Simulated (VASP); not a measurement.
Calculation: PBEsol GGA, VASP's PBE PAW potentials (set 64) (plane waves; VASP).

A VASP calculation is set up with these files.

**INCAR**
```
# general
SYSTEM  = Mn3As
PREC    = Accurate
ENCUT   = 300
LREAL   = .False.
LASPH   = .True.

# electronic loop
EDIFF   = 1E-6
NELM    = 100
ALGO    = Normal
LMAXMIX = 4

# smearing
ISMEAR  = 0
SIGMA   = 0.2

# functional
GGA     = PS

# spin
ISPIN   = 2
MAGMOM  = 0.0 3*4.0

# ions
ISIF    = 2

# output
LWAVE   = .False.
LCHARG  = .False.
LORBIT  = 11
```

File KPOINTS:
```
Automatic mesh
0
Gamma
5 5 5
0 0 0
```

### POSCAR
```
Mn3As
1
    0.0000000000     3.0355780000     3.0355780000
    3.0355780000     0.0000000000     3.0355780000
    3.0355780000     3.0355780000     0.0000000000
As Mn
1 3
Direct
  0.0000000000   0.0000000000   0.0000000000
  0.5000000000   0.5000000000   0.5000000000
  0.2500000000   0.2500000000   0.2500000000
  0.7500000000   0.7500000000   0.7500000000
```

POTCAR, in this order: As Mn_pv (PBE.64 set). Program: vasp_std.

The run wrote:

**OUTCAR**
```
 ion  position               nearest neighbor table
   1  0.000  0.000  0.000-   4 2.63   4 2.63   4 2.63   3 2.63   3 2.63   3 2.63   4 2.63   3 2.63
                             2 3.04   2 3.04   2 3.04   2 3.04   2 3.04   2 3.04
   2  0.500  0.500  0.500-   3 2.63   3 2.63   3 2.63   4 2.63   4 2.63   4 2.63   4 2.63   3 2.63
                             1 3.04   1 3.04   1 3.04   1 3.04   1 3.04   1 3.04
   3  0.250  0.250  0.250-   1 2.63   1 2.63   1 2.63   2 2.63   2 2.63   2 2.63   2 2.63   1 2.63
                             4 3.04   4 3.04   4 3.04   4 3.04   4 3.04   4 3.04
   4  0.750  0.750  0.750-   2 2.63   2 2.63   2 2.63   1 2.63   1 2.63   1 2.63   2 2.63   1 2.63
                             3 3.04   3 3.04   3 3.04   3 3.04   3 3.04   3 3.04
  LATTYP: Found a face centered cubic cell.
 ALAT       =     6.0711560000
 Subroutine PRICEL returns:
 Original cell was already a primitive cell.
 Subroutine GETGRP returns: Found 48 space group operations
The static configuration has the point symmetry O_h .
The dynamic configuration has the point symmetry O_h .
The overall configuration has the point symmetry O_h .
 Subroutine INISYM returns: Found 48 space group operations
 Subroutine IBZKPT returns following result:
 Found     10 irreducible k-points:

 Following reciprocal coordinates:
            Coordinates               Weight
  0.000000  0.000000  0.000000      1.000000
  0.200000  0.000000  0.000000      8.000000
...
```

**OSZICAR**
```
       N       E                     dE             d eps       ncg     rms          rms(c)
DAV:   1     0.386404991109E+03    0.38640E+03   -0.19447E+04  1352   0.124E+03
DAV:   2    -0.138607627969E+02   -0.40027E+03   -0.38316E+03  1288   0.398E+02
DAV:   3    -0.345393498349E+02   -0.20679E+02   -0.20128E+02  1504   0.104E+02
DAV:   4    -0.348791414453E+02   -0.33979E+00   -0.33883E+00  1328   0.131E+01
DAV:   5    -0.348838425172E+02   -0.47011E-02   -0.47009E-02  1440   0.165E+00    0.213E+01
DAV:   6    -0.344757226817E+02    0.40812E+00   -0.25889E+01  1368   0.523E+01    0.181E+01
DAV:   7    -0.376823766623E+02   -0.32067E+01   -0.19216E+01  1344   0.459E+01    0.307E+01
DAV:   8    -0.330547392363E+02    0.46276E+01   -0.19440E+01  1448   0.300E+01    0.422E+00
DAV:   9    -0.331182620649E+02   -0.63523E-01   -0.61571E-01  1344   0.497E+00    0.216E+00
DAV:  10    -0.331274764872E+02   -0.92144E-02   -0.56393E-02  1400   0.201E+00    0.163E+00
DAV:  11    -0.331406582161E+02   -0.13182E-01   -0.14473E-02  1384   0.105E+00    0.101E+00
DAV:  12    -0.331393057870E+02    0.13524E-02   -0.13177E-02  1448   0.117E+00    0.504E-01
DAV:  13    -0.331407522988E+02   -0.14465E-02   -0.24665E-03  1320   0.493E-01    0.217E-01
DAV:  14    -0.331407207424E+02    0.31556E-04   -0.54639E-04  1456   0.203E-01    0.918E-02
DAV:  15    -0.331407578498E+02   -0.37107E-04   -0.84826E-05  1472   0.781E-02    0.508E-02
DAV:  16    -0.331407631719E+02   -0.53221E-05   -0.58042E-05  1536   0.662E-02    0.186E-02
DAV:  17    -0.331407632653E+02   -0.93428E-07   -0.82633E-06  1256   0.252E-02
   1 F= -.33140763E+02 E0= -.33092101E+02  d E =-.973242E-01  mag=     7.7168
```

File OUTCAR:
```
------------------------ aborting loop because EDIFF is reached ----------------------------------------
  FORCE on cell =-STRESS in cart. coord.  units (eV):
  Direction    XX          YY          ZZ          XY          YZ          ZX
  --------------------------------------------------------------------------------------
  Total       -6.1688300     -6.1688300     -6.1688300      0.0000000     -0.0000000      0.0000000
  in kB     -176.6685308   -176.6685308   -176.6685308      0.0000000     -0.0000000      0.0000000
  external PRESSURE =    -176.6685308 kB  Pullay stress =       0.0000000 kB
  volume of cell :       55.94
      direct lattice vectors                 reciprocal lattice vectors
     0.000000000  3.035578000  3.035578000    -0.164713277  0.164713277  0.164713277
     3.035578000  0.000000000  3.035578000     0.164713277 -0.164713277  0.164713277
     3.035578000  3.035578000  0.000000000     0.164713277  0.164713277 -0.164713277
 POSITION                                       TOTAL-FORCE (eV/Angst)
 -----------------------------------------------------------------------------------
      0.00000      0.00000      0.00000        -0.000000     -0.000000     -0.000000
      3.03558      3.03558      3.03558        -0.000000     -0.000000     -0.000000
      1.51779      1.51779      1.51779         0.000000     -0.000000      0.000000
      4.55337      4.55337      4.55337        -0.000000      0.000000     -0.000000
 -----------------------------------------------------------------------------------
    total drift:                               -0.000000      0.000000      0.000000
  FREE ENERGIE OF THE ION-ELECTRON SYSTEM (eV)
  ---------------------------------------------------
  free  energy   TOTEN  =       -33.1407632653 eV

  energy  without entropy=      -33.0434390874  energy(sigma->0) =      -33.09210118

 total charge

# of ion       s       p       d       tot
------------------------------------------
    1        1.198   1.421   0.092   2.711
    2        0.319   6.213   5.158  11.691
    3        0.287   6.249   5.114  11.650
    4        0.287   6.249   5.114  11.650
--------------------------------------------------
tot          2.092  20.131  15.478  37.701

 magnetization (x)

# of ion       s       p       d       tot
------------------------------------------
    1        0.035  -0.059   0.003  -0.021
    2       -0.010   0.020   1.931   1.940
    3        0.026   0.006   2.751   2.783
    4        0.026   0.006   2.751   2.783
--------------------------------------------------
tot          0.077  -0.026   7.435   7.485
```
(Selected blocks of OUTCAR.)

At this cut-off the stress carries a Pulay error, which pulls relaxed volumes low. The moments were started parallel, and other spin orders were not tried in this run.

The structure was generated: Mn3As was put into an ordered model structure, which need not be its known phase. The cell was not relaxed at this level. The k-mesh is coarse (spacing up to 0.36 per Å, 2π included), so the numbers may not be converged in it. The run is one of a series of settings (GGA = PS against the base run), some of them coarse on purpose.
